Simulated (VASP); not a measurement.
# Hf4AlGe: the relaxed cell at several levels, part 2 of 4

How much does the cell of Hf4AlGe depend on the functional? The cell is invented: it takes the structure of a Materials Project entry for Hf4AlSi (space group 97 there), with some of its atoms replaced by other elements, volume scaled by an estimate. It may not be a known or stable phase. LASPH is on for some levels and off for others; the table marks which.

VASP 6.6.1, plane waves and PAW; the level of theory is named at each step.

Still holding for the runs below: This run has no spin polarisation. Its electron count is odd, so without a moment it is a metal by construction. The k-mesh is coarse for a metal.

So far. Step 2 (Rough relaxation of the start cell): It ends with a largest force of 0.025 eV/Å and a pressure of -0.13 GPa.

**3. Relaxation with PBE**

Level of this step: PBE; plane waves and PAW (Hf_pv, Ge_d, Al); invented cell (VASP).

Properties are meant for the cell that this level of theory prefers, so cell and atoms are relaxed first (ISIF = 3) until forces and stress are small; EDIFFG sets the threshold.

INCAR

```
SYSTEM = Hf4AlGe
PREC = Accurate
ENCUT = 520
EDIFF = 1E-06
NELM = 100
ISMEAR = -1
SIGMA = 0.05
LREAL = .FALSE.
ALGO = Normal
GGA = PE
NBANDS = 35
LORBIT = 11
LWAVE = .FALSE.
LCHARG = .FALSE.
KPAR = 2
IBRION = 2
NSW = 60
ISIF = 3
EDIFFG = -0.01
```

POSCAR

```
Hf4AlGe
1.0
   -3.3687378371      3.3687378371      2.6291158632
    3.3687378371     -3.3687378371      2.6291158632
    3.3687378371      3.3687378371     -2.6291158632
Hf Ge Al
4 1 1
Direct
    0.4037135706      0.9037135706      0.8074271312
    0.0962864294      0.5962864294      0.1925728688
    0.5962864294      0.4037135706      0.5000000000
    0.9037135706      0.0962864294      0.5000000000
    0.0000000000      0.0000000000      0.0000000000
    0.5000000000      0.5000000000      0.0000000000
```

KPOINTS

```
Automatic mesh
0
Gamma
6 6 6
0 0 0
```

The projector-augmented-wave data sets are Hf_pv, Ge_d and Al (PBE family, release 64).

On the command line:

```
$ mpirun -np 2 vasp_std
```

Output:

```text
[... set-up lines as in an earlier step ...]
 entering main loop
       N       E                     dE             d eps       ncg     rms          rms(c)
DAV:   1     0.416541759175E+03    0.41654E+03   -0.29164E+04  2464   0.246E+03
DAV:   2    -0.159845615046E+01   -0.41814E+03   -0.40776E+03  2194   0.654E+02
DAV:   3    -0.510315488151E+02   -0.49433E+02   -0.47876E+02  2605   0.124E+02
DAV:   4    -0.534116587345E+02   -0.23801E+01   -0.23537E+01  2592   0.289E+01
DAV:   5    -0.534791845398E+02   -0.67526E-01   -0.67400E-01  2807   0.499E+00    0.911E+01
DAV:   6    -0.512890734844E+02    0.21901E+01   -0.47951E+00  2584   0.882E+00    0.561E+01
DAV:   7    -0.509552881425E+02    0.33379E+00   -0.37906E+00  2323   0.916E+00    0.503E+00
DAV:   8    -0.508685612607E+02    0.86727E-01   -0.45350E-01  2394   0.309E+00    0.175E+00
DAV:   9    -0.508678529701E+02    0.70829E-03   -0.52240E-02  2749   0.110E+00    0.789E-01
DAV:  10    -0.508671956290E+02    0.65734E-03   -0.41911E-03  2819   0.425E-01    0.265E-01
DAV:  11    -0.508672182822E+02   -0.22653E-04   -0.30005E-04  2530   0.880E-02    0.645E-02
DAV:  12    -0.508672090460E+02    0.92362E-05   -0.56908E-05  2959   0.589E-02    0.247E-02
DAV:  13    -0.508672081309E+02    0.91509E-06   -0.46406E-06  2136   0.113E-02
   1 F= -.50867208E+02 E0= -.50851182E+02  d E =-.508672E+02
 curvature:   0.00 expect dE= 0.000E+00 dE for cont linesearch  0.000E+00
 trial: gam= 0.00000 g(F)=  0.550E-03 g(S)=  0.180E-02 ort = 0.000E+00 (trialstep = 0.100E+01)
 search vector abs. value=  0.235E-02
 bond charge predicted
       N       E                     dE             d eps       ncg     rms          rms(c)
DAV:   1    -0.508726556113E+02   -0.54466E-02   -0.31948E-01  2172   0.375E+00    0.887E-01
DAV:   2    -0.508699224761E+02    0.27331E-02   -0.13738E-02  2719   0.822E-01    0.278E-01
DAV:   3    -0.508687318627E+02    0.11906E-02   -0.11953E-03  2809   0.238E-01    0.155E-01
DAV:   4    -0.508683473852E+02    0.38448E-03   -0.52786E-04  2876   0.141E-01    0.727E-02
DAV:   5    -0.508683345524E+02    0.12833E-04   -0.53770E-05  3064   0.433E-02    0.369E-02
DAV:   6    -0.508683356188E+02   -0.10664E-05   -0.23321E-06  2019   0.853E-03    0.136E-02
DAV:   7    -0.508683357509E+02   -0.13216E-06   -0.27873E-07  1254   0.416E-03
   2 F= -.50868336E+02 E0= -.50852255E+02  d E =-.112762E-02
[...]
3 F= -.50868341E+02 E0= -.50852265E+02  d E =-.113277E-02
[...]
4 F= -.50868335E+02 E0= -.50852242E+02  d E =0.606073E-05
 trial-energy change:    0.000006  1 .order   -0.000001   -0.000160    0.000158
 step:   0.4639(harm=  0.4983)  dis= 0.00017  next Energy=   -50.868378 (dE=-0.368E-04)
 bond charge predicted
       N       E                     dE             d eps       ncg     rms          rms(c)
DAV:   1    -0.508686247278E+02   -0.28968E-03   -0.73549E-03  2527   0.706E-01    0.235E-01
DAV:   2    -0.508684461133E+02    0.17861E-03   -0.51928E-04  2663   0.188E-01    0.557E-02
DAV:   3    -0.508683909001E+02    0.55213E-04   -0.82352E-05  2697   0.590E-02    0.240E-02
DAV:   4    -0.508683773858E+02    0.13514E-04   -0.21791E-05  2993   0.292E-02    0.170E-02
DAV:   5    -0.508683770942E+02    0.29159E-06   -0.13122E-06  1448   0.724E-03
   5 F= -.50868377E+02 E0= -.50852293E+02  d E =-.361963E-04
 curvature:  -0.27 expect dE=-0.382E-05 dE for cont linesearch -0.270E-05
 trial: gam=-0.19356 g(F)=  0.800E-06 g(S)=  0.135E-04 ort = 0.420E-04 (trialstep = 0.883E+00)
 search vector abs. value=  0.459E-05
 reached required accuracy - stopping structural energy minimisation
```

Elapsed: 2.9 min, on 2 MPI ranks of AMD EPYC 7R43, shared host; peak memory 0.59 GiB.

From OUTCAR (step 3):

```text
  LATTYP: Found a body centered tetragonal cell.
 ALAT       =     6.7374756742
 C/A-ratio  =     0.7804453746

The static configuration has the point symmetry D_4 .

 Found     30 irreducible k-points:

   k-points           NKPTS =     30   k-points in BZ     NKDIM =     30   number of bands    NBANDS=     35

   dimension x,y,z NGX =    40 NGY =   40 NGZ =   40
   dimension x,y,z NGXF=    80 NGYF=   80 NGZF=   80

   ENCUT  =  520.0 eV  38.22 Ry    6.18 a.u.  10.12 10.12 10.12*2*pi/ulx,y,z

   NELECT =      57.0000    total number of electrons

 E-fermi :   5.3116

 k-point     1 :       0.0000    0.0000    0.0000
  band No.  band energies     occupation
    ...
     25       4.2550      2.00000
     26       4.4517      2.00000
     27       4.5474      2.00000
     28       4.5854      2.00000
     29       4.5854      2.00000
     30       7.0873      0.00000
     31       7.5155      0.00000
     32       7.6811      0.00000
     33       7.7948      0.00000
     34       7.7948      0.00000
    ...

 k-point     2 :       0.1667    0.0000   -0.0000
  band No.  band energies     occupation
    ...
     25       3.9739      2.00000
     26       4.3768      2.00000
     27       4.4867      2.00000
     28       4.7711      1.99996
     29       5.0666      1.98521
     30       6.9754      0.00000
     31       7.1007      0.00000
     32       7.2154      0.00000
     33       7.8852      0.00000
     34       7.9193      0.00000
    ...

  Total        0.0248702      0.0248702      0.0210650      0.0000000     -0.0000000      0.0000000
  in kB        0.3344442      0.3344442      0.2832733      0.0000000     -0.0000000      0.0000000
  external PRESSURE =       0.3173872 kB  Pullay stress =       0.0000000 kB

  energy-cutoff  :      520.00
  volume of cell :      119.14
      direct lattice vectors                 reciprocal lattice vectors
    -3.361966432  3.361966432  2.635230715     0.000000000  0.148722484  0.189736708
     3.361966432 -3.361966432  2.635230715     0.148722484  0.000000000  0.189736708
     3.361966432  3.361966432 -2.635230715     0.148722484  0.148722484  0.000000000

 POSITION                                       TOTAL-FORCE (eV/Angst)
 -----------------------------------------------------------------------------------
      4.39364      1.03168      1.31762        -0.001440     -0.001440      0.000000
      2.33029     -1.03168      1.31762         0.001440      0.001440     -0.000000
      1.03168      2.33029      1.31762        -0.001440      0.001440     -0.000000
     -1.03168      4.39364      1.31762         0.001440     -0.001440     -0.000000
      0.00000      0.00000      0.00000        -0.000000     -0.000000     -0.000000
      0.00000      0.00000      2.63523         0.000000     -0.000000     -0.000000
 -----------------------------------------------------------------------------------
    total drift:                               -0.000003      0.000003      0.000000

  FREE ENERGIE OF THE ION-ELECTRON SYSTEM (eV)
  ---------------------------------------------------
  free  energy   TOTEN  =       -50.8683770942 eV

  energy  without entropy=      -50.8362097437  energy(sigma->0) =      -50.85229342

 total charge
# of ion       s       p       d       tot
------------------------------------------
    1        0.338   6.412   1.518   8.268
    2        0.338   6.412   1.518   8.268
    3        0.338   6.412   1.518   8.268
    4        0.338   6.412   1.518   8.268
    5        1.101   1.411  10.033  12.545
    6        0.436   0.454   0.000   0.891
--------------------------------------------------
tot          2.888  27.515  16.106  46.509

[... 2 parts as in an earlier step ...]

[... 7 further parts left out ...]
```

Step by step:

```tsv
step	energy less that of the first step (eV)	largest force (eV/Å)	pressure (GPa)	volume (Å³)
1	0.0000	0.0534	-0.15	119.34
2	-0.0011	0.0038	0.12	119.03
3	-0.0011	0.0067	0.10	119.05
4	-0.0011	0.0032	-0.10	119.25
5	-0.0012	0.0020	0.03	119.14
```

```tsv
conventional cell, symmetrised	before	after	change
a (Å)	6.737	6.724	-0.2 %
b (Å)	6.737	6.724	-0.2 %
c (Å)	5.258	5.270	+0.2 %
volume (Å³/atom)	19.89	19.86	-0.2 %
```

The relaxed structure:

```
Hf Ge Al
1.0
    -3.36197    3.36197    2.63523
     3.36197   -3.36197    2.63523
     3.36197    3.36197   -2.63523
Hf Ge Al
4 1 1
Cartesian
  4.3936 1.0317 1.3176
  2.3303 -1.0317 1.3176
  1.0317 2.3303 1.3176
  -1.0317 4.3936 1.3176
  0.0000 0.0000 0.0000
  0.0000 0.0000 2.6352
```

This step gave:

| Property | Result |
| --- | --- |
| irreducible k-points | 30 |
| free energy (TOTEN) | -50.8684 eV |
| energy at zero smearing | -50.8523 eV |
| Fermi energy | 5.312 eV |
| pressure | 0.03174 GPa |
| SCF cycles over all ionic steps | 37 |

It ends with a largest force of 0.002 eV/Å and a pressure of 0.03 GPa. The conventional cell has a = 6.724 and c = 5.270 Å.

**4. Relaxation with LDA**

This step: LDA; plane waves and PAW (Hf_pv, Ge_d, Al); invented cell (VASP 6.6.1).

LDA, the lowest rung, knows the local density alone.

Changes to INCAR since step 3:

```diff
@@ -9,3 +9,3 @@
 ALGO = Normal
-GGA = PE
+GGA = CA
 NBANDS = 35
```

POSCAR is that of step 3.

KPOINTS is that of step 3.

On the command line:

```
$ mpirun -np 2 vasp_std
```

Output:

```text
[banner, memory and clock lines left out]
running    2 mpi-ranks, on    1 nodes
 distrk:  each k-point on    1 cores,    2 groups
 distr:  one band on    1 cores,    1 groups

 POSCAR found type information on POSCAR HfGeAl
 POSCAR found :  3 types and       6 ions
|                                                                             |
|               ----> ADVICE to this user running VASP <----                  |
|                                                                             |
|     You enforced a specific xc type in the INCAR file but a different       |
|     [... a line on the potential file left out ...]
|     I HOPE YOU KNOW WHAT YOU ARE DOING!                                     |
|                                                                             |

 LDA part: xc-table for (Slater(with rela. corr.)+CA(PZ))
 , standard interpolation
 POSCAR, INCAR and KPOINTS ok, starting setup
 FFT: planning ... GRIDC
 FFT: planning ... GRID_SOFT
 FFT: planning ... GRID
 WAVECAR not read
 entering main loop
       N       E                     dE             d eps       ncg     rms          rms(c)
DAV:   1     0.410481639549E+03    0.41048E+03   -0.29115E+04  2464   0.245E+03
DAV:   2    -0.657123452603E+01   -0.41705E+03   -0.40657E+03  2218   0.651E+02
DAV:   3    -0.557890959687E+02   -0.49218E+02   -0.47577E+02  2629   0.124E+02
DAV:   4    -0.580755732154E+02   -0.22865E+01   -0.22658E+01  2592   0.286E+01
DAV:   5    -0.581421506108E+02   -0.66577E-01   -0.66459E-01  2791   0.500E+00    0.900E+01
DAV:   6    -0.557028545412E+02    0.24393E+01   -0.51591E+00  2608   0.896E+00    0.551E+01
DAV:   7    -0.553117547509E+02    0.39110E+00   -0.39459E+00  2317   0.928E+00    0.492E+00
DAV:   8    -0.552222430386E+02    0.89512E-01   -0.47304E-01  2407   0.330E+00    0.174E+00
DAV:   9    -0.552222234708E+02    0.19568E-04   -0.51291E-02  2746   0.112E+00    0.749E-01
DAV:  10    -0.552215220676E+02    0.70140E-03   -0.42510E-03  2747   0.420E-01    0.199E-01
DAV:  11    -0.552215364956E+02   -0.14428E-04   -0.30714E-04  2559   0.870E-02    0.700E-02
DAV:  12    -0.552215304303E+02    0.60654E-05   -0.47097E-05  2959   0.524E-02    0.268E-02
DAV:  13    -0.552215303922E+02    0.38031E-07   -0.40848E-06  2013   0.104E-02
   1 F= -.55221530E+02 E0= -.55204776E+02  d E =-.552215E+02
 curvature:   0.00 expect dE= 0.000E+00 dE for cont linesearch  0.000E+00
 trial: gam= 0.00000 g(F)=  0.166E-02 g(S)=  0.758E+00 ort = 0.000E+00 (trialstep = 0.100E+01)
 search vector abs. value=  0.760E+00
 bond charge predicted
       N       E                     dE             d eps       ncg     rms          rms(c)
DAV:   1    -0.613013944082E+02   -0.60799E+01   -0.12156E+02  2430   0.895E+01    0.342E+01
DAV:   2    -0.567242231195E+02    0.45772E+01   -0.10587E+01  2477   0.369E+01    0.846E+00
DAV:   3    -0.554270495690E+02    0.12972E+01   -0.20156E+00  2683   0.970E+00    0.330E+00
DAV:   4    -0.551522676654E+02    0.27478E+00   -0.35176E-01  2947   0.379E+00    0.288E+00
DAV:   5    -0.551136995962E+02    0.38568E-01   -0.30388E-02  3069   0.111E+00    0.146E+00
DAV:   6    -0.551113793962E+02    0.23202E-02   -0.46592E-03  2552   0.388E-01    0.396E-01
DAV:   7    -0.551113715634E+02    0.78328E-05   -0.40363E-04  2685   0.157E-01    0.853E-02
DAV:   8    -0.551113639545E+02    0.76090E-05   -0.30639E-05  2339   0.366E-02    0.441E-02
DAV:   9    -0.551113633980E+02    0.55645E-06   -0.28020E-06  1796   0.117E-02
   2 F= -.55111363E+02 E0= -.55093057E+02  d E =0.110167E+00
[...]
3 F= -.55399622E+02 E0= -.55381942E+02  d E =-.178091E+00
[...]
4 F= -.55399670E+02 E0= -.55381966E+02  d E =-.178140E+00
[...]
5 F= -.55403675E+02 E0= -.55385942E+02  d E =-.400539E-02
 trial-energy change:   -0.004005  1 .order   -0.003997   -0.006519   -0.001475
 step:   1.1519(harm=  1.1519)  dis= 0.00377  next Energy=   -55.403882 (dE=-0.421E-02)
 bond charge predicted
       N       E                     dE             d eps       ncg     rms          rms(c)
DAV:   1    -0.554046019481E+02   -0.92646E-03   -0.66821E-02  2103   0.159E+00    0.282E-01
DAV:   2    -0.554041577396E+02    0.44421E-03   -0.24762E-03  2767   0.304E-01    0.111E-01
DAV:   3    -0.554039410545E+02    0.21669E-03   -0.20034E-04  2730   0.858E-02    0.722E-02
DAV:   4    -0.554038863289E+02    0.54726E-04   -0.86751E-05  2970   0.547E-02    0.271E-02
DAV:   5    -0.554038863280E+02    0.90949E-09   -0.68324E-06  2387   0.140E-02
   6 F= -.55403886E+02 E0= -.55386164E+02  d E =-.421628E-02
 curvature:  -0.58 expect dE=-0.521E-05 dE for cont linesearch -0.151E-08
 trial: gam=-0.00026 g(F)=  0.643E-05 g(S)=  0.250E-05 ort = 0.437E-05 (trialstep = 0.943E+00)
 search vector abs. value=  0.892E-05
 reached required accuracy - stopping structural energy minimisation
```

It took 3.6 min on 2 MPI ranks; peak memory 0.48 GiB.

OUTCAR, selected parts (step 4):

```text
The static configuration has the point symmetry D_4 .

 Found     30 irreducible k-points:

   NELECT =      57.0000    total number of electrons

 E-fermi :   5.4485

 k-point     1 :       0.0000    0.0000    0.0000
  band No.  band energies     occupation
    ...
     25       4.3385      2.00000
     26       4.5435      2.00000
     27       4.7326      2.00000
     28       4.7552      2.00000
     29       4.7552      2.00000
     30       7.3070      0.00000
     31       7.6449      0.00000
     32       7.9243      0.00000
     33       8.0400      0.00000
     34       8.0400      0.00000
    ...

 k-point     2 :       0.1667    0.0000   -0.0000
  band No.  band energies     occupation
    ...
     25       4.1174      2.00000
     26       4.4924      2.00000
     27       4.5677      2.00000
     28       4.9337      1.99993
     29       5.2793      1.93439
     30       7.1724      0.00000
     31       7.2894      0.00000
     32       7.3568      0.00000
     33       8.1309      0.00000
     34       8.1752      0.00000
    ...

  Total       -0.0034027     -0.0034027      0.0169462      0.0000000      0.0000000      0.0000000
  in kB       -0.0486255     -0.0486255      0.2421621      0.0000000      0.0000000      0.0000000
  external PRESSURE =       0.0483037 kB  Pullay stress =       0.0000000 kB

  energy-cutoff  :      520.00
  volume of cell :      112.12
      direct lattice vectors                 reciprocal lattice vectors
    -3.285494023  3.285494023  2.596656195     0.000000000  0.152184115  0.192555334
     3.285494023 -3.285494023  2.596656195     0.152184115  0.000000000  0.192555334
     3.285494023  3.285494023 -2.596656195     0.152184115  0.152184115  0.000000000

 POSITION                                       TOTAL-FORCE (eV/Angst)
 -----------------------------------------------------------------------------------
      4.29046      1.00497      1.29833         0.004081      0.004081     -0.000000
      2.28053     -1.00497      1.29833        -0.004081     -0.004081     -0.000000
      1.00497      2.28053      1.29833         0.004081     -0.004081      0.000000
     -1.00497      4.29046      1.29833        -0.004081      0.004081      0.000000
     -3.28549      3.28549      2.59666        -0.000000      0.000000      0.000000
      0.00000      0.00000      2.59666        -0.000000     -0.000000      0.000000
 -----------------------------------------------------------------------------------
    total drift:                               -0.000003      0.000003      0.000000

  FREE ENERGIE OF THE ION-ELECTRON SYSTEM (eV)
  ---------------------------------------------------
  free  energy   TOTEN  =       -55.4038863280 eV

  energy  without entropy=      -55.3684418571  energy(sigma->0) =      -55.38616409

 total charge
# of ion       s       p       d       tot
------------------------------------------
    1        0.345   6.454   1.633   8.432
    2        0.345   6.454   1.633   8.432
    3        0.345   6.454   1.633   8.432
    4        0.345   6.454   1.633   8.432
    5        1.106   1.476  10.044  12.626
    6        0.440   0.473   0.000   0.913
--------------------------------------------------
tot          2.926  27.767  16.575  47.269

[... 8 parts as in an earlier step ...]

[... 5 further parts left out ...]
```

CONTCAR:

```
Hf4AlGe
   1.00000000000000
    -3.2854940225168225    3.2854940225168225    2.5966561950675691
     3.2854940225168225   -3.2854940225168225    2.5966561950675691
     3.2854940225168225    3.2854940225168225   -2.5966561950675691
  Hf              Ge              Al
     4     1     1
Direct
     0.4029402417819876    0.9029402417819877    0.8058804735639815
     0.0970597582180124    0.5970597582180123    0.1941195264360185
     0.5970597582180123    0.4029402417819876    0.5000000000000000
     0.9029402417819877    0.0970597582180124    0.5000000000000000
     1.0000000000000000    0.0000000000000000    0.0000000000000000
     0.5000000000000000    0.5000000000000000    0.0000000000000000
```

The PAW data sets were made with PBE, though LDA sets exist; this is a small mismatch.

Relaxation path:

```tsv
step	energy less that of the first step (eV)	largest force (eV/Å)	pressure (GPa)	volume (Å³)
1	0.0000	0.0926	-7.51	119.34
2	0.1102	0.1260	12.03	103.95
3	-0.1781	0.0945	-0.06	112.28
4	-0.1781	0.0947	0.10	112.15
5	-0.1821	0.0172	0.02	112.13
6	-0.1824	0.0058	0.00	112.12
```

```tsv
conventional cell, symmetrised	before	after	change
a (Å)	6.737	6.571	-2.5 %
b (Å)	6.737	6.571	-2.5 %
c (Å)	5.258	5.193	-1.2 %
volume (Å³/atom)	19.89	18.69	-6.1 %
```

The relaxed structure:

```
Hf Ge Al
1.0
    -3.28549    3.28549    2.59666
     3.28549   -3.28549    2.59666
     3.28549    3.28549   -2.59666
Hf Ge Al
4 1 1
Direct
  0.40294 0.90294 0.80588
  0.09706 0.59706 0.19412
  0.59706 0.40294 0.50000
  0.90294 0.09706 0.50000
  0.00000 0.00000 0.00000
  0.50000 0.50000 0.00000
```

This step gave:

```yaml
free_energy_toten: -55.4039 eV
energy_at_zero_smearing: -55.3862 eV
fermi_energy: 5.449 eV
pressure: 0.004830 GPa
scf_cycles_over_all_ionic_steps: 48
```

It ends at 18.69 Å³/atom, -6.1 % from the start, with 0.00 GPa left. The conventional cell has a = 6.571 and c = 5.193 Å.

(Part 2 of 4 ends here.)

[Lines on the potential files, build, host, timing and source positions are cut from VASP's logs without a mark.]

[Logs are printed without paths, hosts, clocks, repeated set-up lines and the standing remarks that a program may print on its own settings, such as how far it seeks lower states.]

[Hosts, paths, dates, database ids (printed as entryN), source tags and the programs' standing remarks are cut or masked in the printed files.]

[A measured line is paired with the nearest computed mode of its activity, which favours agreement.]

[In band tables of VASP the shares of atoms and orbitals are scaled to a sum of 1 inside the atoms' spheres.]
